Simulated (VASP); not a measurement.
Level of theory: PBE GGA, VASP's PBE PAW potentials (set 64) (plane waves; VASP).

The input files of a VASP run:

POSCAR:
```
GdN
1
    0.0000000000     2.5896000000     2.4900000000
    2.4900000000     0.0000000000     2.4900000000
    2.4900000000     2.5896000000     0.0000000000
Gd N
1 1
Direct
  0.0000000000   0.0000000000   0.0000000000
  0.5000000000   0.5000000000   0.5000000000
```

**KPOINTS**
```
Automatic
0
G
  12 12 12
```

INCAR:
```
SYSTEM=GdN
PREC=Accurate; ENCUT=600; LREAL=.False.
LASPH=.True.
EDIFF=1E-7; NELM=100; ALGO=Normal
LMAXMIX=6
ISMEAR=1; SIGMA=0.1
GGA=PE
ISIF=2
LWAVE=.False.; LCHARG=.False.
```

POTCAR, in this order: Gd_3 N (PBE.64 set). Program: vasp_std.

Output

OUTCAR:
```
 ion  position               nearest neighbor table
   1  0.000  0.000  0.000-   2 2.49   2 2.49   2 2.49   2 2.49   2 2.59   2 2.59
   2  0.500  0.500  0.500-   1 2.49   1 2.49   1 2.49   1 2.49   1 2.59   1 2.59
  LATTYP: Found a body centered tetragonal cell.
 ALAT       =     3.5213917703
 C/A-ratio  =     1.4707821049
 Subroutine PRICEL returns:
 Original cell was already a primitive cell.
 Subroutine GETGRP returns: Found 16 space group operations
The static configuration has the point symmetry D_4h.
The dynamic configuration has the point symmetry D_4h.
 Subroutine INISYM returns: Found 16 space group operations
 Subroutine IBZKPT returns following result:
 Found    163 irreducible k-points:

 Following reciprocal coordinates:
            Coordinates               Weight
  0.000000  0.000000  0.000000      1.000000
  0.083333  0.000000  0.000000      8.000000
  0.166667  0.000000  0.000000      8.000000
  0.250000  0.000000  0.000000      8.000000
  0.333333  0.000000  0.000000      8.000000
  0.416667  0.000000  0.000000      8.000000
  0.500000  0.000000  0.000000      4.000000
  0.083333  0.083333  0.000000      4.000000
  0.166667  0.083333  0.000000     16.000000
  0.250000  0.083333  0.000000     16.000000
  0.333333  0.083333  0.000000     16.000000
  0.416667  0.083333  0.000000     16.000000
  0.500000  0.083333  0.000000     16.000000
 -0.416667  0.083333 -0.000000     16.000000
 -0.333333  0.083333 -0.000000     16.000000
 -0.250000  0.083333 -0.000000     16.000000
 -0.166667  0.083333 -0.000000     16.000000
 -0.083333  0.083333 -0.000000      8.000000
  0.166667  0.166667  0.000000      4.000000
  0.250000  0.166667  0.000000     16.000000
  0.333333  0.166667  0.000000     16.000000
  0.416667  0.166667  0.000000     16.000000
  0.500000  0.166667  0.000000     16.000000
...
```

### OSZICAR
```
       N       E                     dE             d eps       ncg     rms          rms(c)
DAV:   1     0.499437944057E+02    0.49944E+02   -0.73238E+03  3586   0.131E+03
DAV:   2    -0.150017268943E+02   -0.64946E+02   -0.60666E+02  4760   0.253E+02
DAV:   3    -0.184080724155E+02   -0.34063E+01   -0.32957E+01  4748   0.470E+01
DAV:   4    -0.184612289723E+02   -0.53157E-01   -0.53133E-01  4537   0.510E+00
DAV:   5    -0.184621433880E+02   -0.91442E-03   -0.91401E-03  4720   0.553E-01    0.251E+01
DAV:   6    -0.163475004929E+02    0.21146E+01   -0.19626E+01  4281   0.270E+01    0.231E+01
DAV:   7    -0.161307153974E+02    0.21679E+00   -0.15761E+00  4208   0.819E+00    0.163E+01
DAV:   8    -0.161337062932E+02   -0.29909E-02   -0.15721E-01  4106   0.429E+00    0.698E+00
DAV:   9    -0.161261024623E+02    0.76038E-02   -0.23637E-02  4368   0.133E+00    0.528E-01
DAV:  10    -0.161264023461E+02   -0.29988E-03   -0.82203E-04  4934   0.252E-01    0.464E-01
DAV:  11    -0.161263826599E+02    0.19686E-04   -0.24898E-04  4642   0.115E-01    0.239E-02
DAV:  12    -0.161263829700E+02   -0.31011E-06   -0.12319E-05  4636   0.278E-02    0.162E-02
DAV:  13    -0.161263828029E+02    0.16716E-06   -0.26781E-06  4946   0.120E-02    0.369E-03
DAV:  14    -0.161263828263E+02   -0.23475E-07   -0.78110E-08  3118   0.282E-03
   1 F= -.16126383E+02 E0= -.16126395E+02  d E =0.367214E-04
```

OUTCAR:
```
------------------------ aborting loop because EDIFF is reached ----------------------------------------
  FORCE on cell =-STRESS in cart. coord.  units (eV):
  Direction    XX          YY          ZZ          XY          YZ          ZX
  --------------------------------------------------------------------------------------
  Total       -0.5641906     -1.9787740     -0.5641906      0.0000000      0.0000000      0.0000000
  in kB      -28.1497821    -98.7291496    -28.1497821      0.0000000      0.0000000      0.0000000
  external PRESSURE =     -51.6762380 kB  Pullay stress =       0.0000000 kB
  volume of cell :       32.11
      direct lattice vectors                 reciprocal lattice vectors
     0.000000000  2.589600000  2.490000000    -0.200803213  0.193080012  0.200803213
     2.490000000  0.000000000  2.490000000     0.200803213 -0.193080012  0.200803213
     2.490000000  2.589600000  0.000000000     0.200803213  0.193080012 -0.200803213
 POSITION                                       TOTAL-FORCE (eV/Angst)
 -----------------------------------------------------------------------------------
      0.00000      0.00000      0.00000         0.000000      0.000000     -0.000000
      2.49000      2.58960      2.49000        -0.000000      0.000000      0.000000
 -----------------------------------------------------------------------------------
    total drift:                                0.000000      0.000000      0.000000
  FREE ENERGIE OF THE ION-ELECTRON SYSTEM (eV)
  ---------------------------------------------------
  free  energy   TOTEN  =       -16.1263828263 eV

  energy  without entropy=      -16.1264195477  energy(sigma->0) =      -16.12639507
```
(Selected blocks of OUTCAR.)

The 4f electrons are frozen in the core of the lanthanide potential, so 4f levels, which can set the real gap, and their magnetism are missing.

The compound is GdN in the rock salt structure. This cell was strained or had an atom moved on purpose.
